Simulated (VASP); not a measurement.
For cubic KH (space group Fm-3m), LDA (Ceperley-Alder, Perdew-Zunger), VASP's LDA PAW potentials (set 64) in VASP gives ε∞ = 2.98, a static ε₀ = 7.05 and a transverse optical mode at 532 cm⁻¹.

**Question.** Estimate the longitudinal optical frequency at Γ.

**Answer.** By the Lyddane-Sachs-Teller relation, ω_LO = ω_TO √(ε₀/ε∞) = 532 × √(7.05/2.98) = 818 cm⁻¹.

The structure comes from a computed database's KH entry (Fm-3m); how it stands against other phases isn't given here. It was relaxed first, which changed the volume by -11 %.
